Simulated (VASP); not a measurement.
The input files of a VASP run:

**INCAR**
```
SYSTEM = PbF2
PREC = Accurate
ENCUT = 520
EDIFF = 1E-6
NELM = 100
ALGO = Normal
LREAL = .FALSE.
LASPH = .TRUE.
ISMEAR = 0
SIGMA = 0.05
GGA = PE
LMAXMIX = 4
LWAVE = .FALSE.
LCHARG = .FALSE.
ISIF = 2
IBRION = 2
NSW = 0
EDIFFG = -0.01
```

POSCAR:
```
PbF2
1
    0.0000000000     3.0294000000     3.0294000000
    3.0294000000     0.0000000000     3.0294000000
    3.0294000000     3.0294000000     0.0000000000
Pb F
1 2
Direct
 -0.0115534429   0.0115534429   0.0280583614
  0.2500000000   0.2500000000   0.2500000000
  0.7500000000   0.7500000000   0.7500000000
```

**KPOINTS**
```
Automatic mesh
0
Gamma
5 5 5
0 0 0
```

POTCAR, in this order: Pb_d F (PBE.64 set). Program: vasp_std.

The run wrote:

**standard output**
```
 POSCAR found type information on POSCAR PbF
 POSCAR found :  2 types and       3 ions
 Reading from existing POTCAR
 Reading from existing POTCAR
 LDA part: xc-table for (Slater+PW92), standard interpolation
 POSCAR, INCAR and KPOINTS ok, starting setup
 WAVECAR not read
 entering main loop
       N       E                     dE             d eps       ncg     rms          rms(c)
DAV:   1     0.303257365455E+03    0.30326E+03   -0.14945E+04  1404   0.175E+03
DAV:   2     0.123828180265E+02   -0.29087E+03   -0.28143E+03  1580   0.450E+02
DAV:   3    -0.154971835538E+02   -0.27880E+02   -0.27540E+02  1642   0.154E+02
DAV:   4    -0.163788988160E+02   -0.88172E+00   -0.88068E+00  1530   0.285E+01
DAV:   5    -0.164067348382E+02   -0.27836E-01   -0.27835E-01  1556   0.514E+00    0.813E+00
DAV:   6    -0.143584453664E+02    0.20483E+01   -0.10962E+01  1772   0.271E+01    0.285E+00
DAV:   7    -0.143454726849E+02    0.12973E-01   -0.50124E-01  1408   0.478E+00    0.160E+00
DAV:   8    -0.143373692810E+02    0.81034E-02   -0.11219E-01  1412   0.397E+00    0.492E-01
DAV:   9    -0.143351320870E+02    0.22372E-02   -0.21610E-02  1560   0.109E+00    0.107E-01
DAV:  10    -0.143363397236E+02   -0.12076E-02   -0.20434E-03  1408   0.542E-01    0.353E-02
DAV:  11    -0.143363054712E+02    0.34252E-04   -0.16082E-04  1466   0.147E-01    0.180E-02
DAV:  12    -0.143363144737E+02   -0.90025E-05   -0.92831E-05  1640   0.104E-01    0.125E-02
DAV:  13    -0.143363127398E+02    0.17338E-05   -0.22054E-05  1480   0.498E-02    0.237E-03
DAV:  14    -0.143363128121E+02   -0.72293E-07   -0.12501E-06  1136   0.922E-03
   1 F= -.14336313E+02 E0= -.14336313E+02  d E =-.103307E-18
```

OUTCAR:
```
------------------------ aborting loop because EDIFF is reached ----------------------------------------
  FORCE on cell =-STRESS in cart. coord.  units (eV):
  Direction    XX          YY          ZZ          XY          YZ          ZX
  --------------------------------------------------------------------------------------
  Total       -0.5564527     -0.5993979     -0.6083656      0.0408688      0.0000000      0.0000000
  in kB      -16.0338921    -17.2713359    -17.5297372      1.1776128      0.0000000      0.0000000
  external PRESSURE =     -16.9449884 kB  Pullay stress =       0.0000000 kB
  volume of cell :       55.60
      direct lattice vectors                 reciprocal lattice vectors
     0.000000000  3.029400000  3.029400000    -0.165049185  0.165049185  0.165049185
     3.029400000  0.000000000  3.029400000     0.165049185 -0.165049185  0.165049185
     3.029400000  3.029400000  0.000000000     0.165049185  0.165049185 -0.165049185
 POSITION                                       TOTAL-FORCE (eV/Angst)
 -----------------------------------------------------------------------------------
      0.12000      3.07940      3.02940        -0.095928     -0.041733      0.000000
      1.51470      1.51470      1.51470         0.047964      0.020866      0.013398
      4.54410      4.54410      4.54410         0.047964      0.020866     -0.013398
 -----------------------------------------------------------------------------------
    total drift:                                0.000437      0.000078     -0.000000
  FREE ENERGIE OF THE ION-ELECTRON SYSTEM (eV)
  ---------------------------------------------------
  free  energy   TOTEN  =       -14.3363128121 eV

  energy  without entropy=      -14.3363128121  energy(sigma->0) =      -14.33631281
```
(Selected blocks of OUTCAR.)

Question: The run ends quietly. Is anything wrong with it?

Answer: The cause: NSW = 0, so the ions never move. The run ends without an error. Against the sound run, the energy per atom (σ→0) increases by 0.002 eV/atom; the pressure increases by 0.31 GPa; the largest force rises by 0.103 eV/Å; the band gap drops by 0.01 eV. To mend it, set NSW = 40.

The mended run (PBE GGA, plane waves, VASP's PBE PAW potentials (set 64)) converges, and its OSZICAR ends with
```
   8 F= -.14342595E+02 E0= -.14342595E+02  d E =-.406509E-03
```

The compound is PbF2 in the fluorite structure, the β form. The cell was not relaxed at this level, atoms are displaced from their ideal sites.
